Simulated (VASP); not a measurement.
Consider the following.

```xyz
2
Lattice="2.8194 0.0000 0.0000 0.0000 2.8194 0.0000 0.0000 0.0000 2.8194" Properties=species:S:1:pos:R:3 pbc="T T T"
Al     0.0127    -0.0013    -0.0107
Co     1.3970     1.4110     1.4204
```

Calculation: PBE GGA, VASP's PBE PAW potentials (set 64) (plane waves; VASP 6.6.1). Run with 300 eV cut-off, 8×8×8 Γ-centred mesh, first-order Methfessel-Paxton smearing of 0.27 eV, potentials Al Co.

At this cut-off the stress carries a Pulay error, which pulls relaxed volumes low.

**Question.** Which forces act on the atoms, in eV/Å?

**Answer.** 
| atom | Fx | Fy | Fz |
|---|---|---|---|
| Al1 | -0.209 | 0.021 | 0.177 |
| Co2 | 0.209 | -0.021 | -0.177 |

**Question.** Give the stress tensor in GPa (positive for a compressed cell).

**Answer.** 
```
 6.70  -0.01  -0.10
-0.01   6.75   0.01
-0.10   0.01   6.72
```
The pressure is its mean diagonal, 6.73 GPa.

The structure comes from a computed database's AlCo entry; how it stands against other phases isn't given here. The cell was not relaxed at this level, atoms are displaced from their ideal sites. The run is not spin-polarised, so no magnetic state was tried.
